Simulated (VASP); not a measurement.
Level of theory: PBE GGA, VASP's PBE PAW potentials (set 64) (plane waves; VASP 6.6.1).

VASP input:

File KPOINTS:
```
Automatic mesh
0
Gamma
7 7 10
0 0 0
```

INCAR:
```
SYSTEM = RuO2
PREC = Accurate
ENCUT = 520
EDIFF = 1E-7
NELM = 100
ALGO = Normal
LREAL = .FALSE.
LASPH = .TRUE.
ISMEAR = 1
SIGMA = 0.1
GGA = PE
LMAXMIX = 4
LWAVE = .FALSE.
LCHARG = .FALSE.
ISIF = 4
IBRION = 2
NSW = 30
EDIFFG = -0.01
```

**POSCAR**
```
RuO2
1.0
  4.5670969404   0.0000000000   0.0000000000
  0.0000000000   4.5670969404   0.0000000000
  0.0000000000   0.0000000000   3.1550549284
Ru O
2 4
Cart
  0.0000000000   0.0000000000   3.1550549284
  2.2835484702   2.2835484702   1.5775274642
  1.3965040628   1.3965040628   0.0000000000
  3.6800525330   0.8870444074   1.5775274642
  0.8870444074   3.6800525330   1.5775274642
  3.1705928776   3.1705928776   3.1550549284
```

POTCAR, in this order: Ru_pv O (PBE.64 set). Program: vasp_std.

Question: Predict the energy per atom (σ→0), band gap (on the k-mesh).

Answer: 
```json
{
  "energy per atom (σ→0)": "-7.425 eV/atom",
  "band gap (on the k-mesh)": "none (metal, semimetal or under 0.01 eV)"
}
```

### OSZICAR
```
...
       N       E                     dE             d eps       ncg     rms          rms(c)
DAV:   1    -0.445514795109E+02   -0.19740E-03   -0.37821E-02  3720   0.132E+00    0.992E-02
DAV:   2    -0.445514154449E+02    0.64066E-04   -0.62400E-04  4189   0.164E-01    0.414E-02
DAV:   3    -0.445513967678E+02    0.18677E-04   -0.49819E-05  4963   0.400E-02    0.230E-02
DAV:   4    -0.445513961249E+02    0.64283E-06   -0.47405E-06  4206   0.184E-02    0.165E-02
DAV:   5    -0.445513956330E+02    0.49188E-06   -0.16924E-06  4545   0.113E-02    0.574E-03
DAV:   6    -0.445513956540E+02   -0.20998E-07   -0.32964E-07  3357   0.435E-03
   4 F= -.44551396E+02 E0= -.44551813E+02  d E =-.113543E-03
```

The compound is RuO2 in the rutile structure. This cell is one point of a volume scan, at 1.03 of the reference volume. Symmetry was kept, so distortions that lower it aren't found.
